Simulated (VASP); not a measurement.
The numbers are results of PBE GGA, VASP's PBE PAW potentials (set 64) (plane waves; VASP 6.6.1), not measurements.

The input files of a VASP run:

**POSCAR**
```
Au16H
1
    5.8764807546     0.0000000000     0.0000000000
    0.0000000000     5.8764807546     0.0000000000
    0.0000000000     0.0000000000    20.4913305382
Au H
16 1
Direct
  0.2500000000   0.2511931961   0.3506764935
  0.7500000000   0.2488841245   0.3491620515
  0.2500000000   0.7488068039   0.3506764935
  0.7500000000   0.7511158755   0.3491620515
  0.9999920701   0.0000000000   0.4497581484
  0.5000079299   0.0000000000   0.4497581484
  0.9946433805   0.5000000000   0.4503204399
  0.5053566195   0.5000000000   0.4503204399
  0.2500000000   0.2480789566   0.5493451019
  0.7500000000   0.2453172139   0.5525498963
  0.2500000000   0.7519210434   0.5493451019
  0.7500000000   0.7546827861   0.5525498963
  0.9940883544   0.0000000000   0.6556853852
  0.5059116456   0.0000000000   0.6556853852
  0.0015312624   0.5000000000   0.6487641904
  0.4984687376   0.5000000000   0.6487641904
  0.2500000000   0.0000000000   0.7018155858
```

### KPOINTS
```
K-points
0
gamma
  5 5 1
0 0 0
```

### INCAR
```
SYSTEM = Au16H
PREC = Normal
ENCUT = 400
EDIFF = 1E-6
NELM = 100
ALGO = Normal
LREAL = .FALSE.
LASPH = .TRUE.
ISMEAR = 1
SIGMA = 0.1
GGA = PE
LMAXMIX = 6
LWAVE = .FALSE.
LCHARG = .FALSE.
NELMIN = 4
LDIPOL = .TRUE.
IDIPOL = 3
DIPOL = 0.5 0.5 0.5
LVHAR = .TRUE.
LORBIT = 11
```

POTCAR, in this order: Au H (PBE.64 set). Program: vasp_std. Read from the step before: WAVECAR.

Unless said otherwise, spin-orbit coupling is left out, though it shifts the bands of the heavy elements here.

Q: Predict the energy per atom (σ→0), band gap (on the k-mesh).

A: 
| Quantity | Value |
|---|---|
| energy per atom (σ→0) | -3.002 eV/atom |
| band gap (on the k-mesh) | none (metal, semimetal or under 0.01 eV) |

OSZICAR:
```
       N       E                     dE             d eps       ncg     rms          rms(c)
DAV:   1    -0.510415421840E+02   -0.51042E+02   -0.22827E-05  2010   0.258E-02    0.105E-02
DAV:   2    -0.510415415680E+02    0.61603E-06   -0.28715E-05  2114   0.521E-02    0.121E-02
DAV:   3    -0.510415376440E+02    0.39240E-05   -0.15975E-05  1718   0.413E-02    0.390E-03
DAV:   4    -0.510415372814E+02    0.36256E-06   -0.19268E-06  1234   0.127E-02
   1 F= -.51041537E+02 E0= -.51041019E+02  d E =-.155552E-02
```

The cell is a thin slab with vacuum, built from Au (fcc): (100) face, H adsorbed.
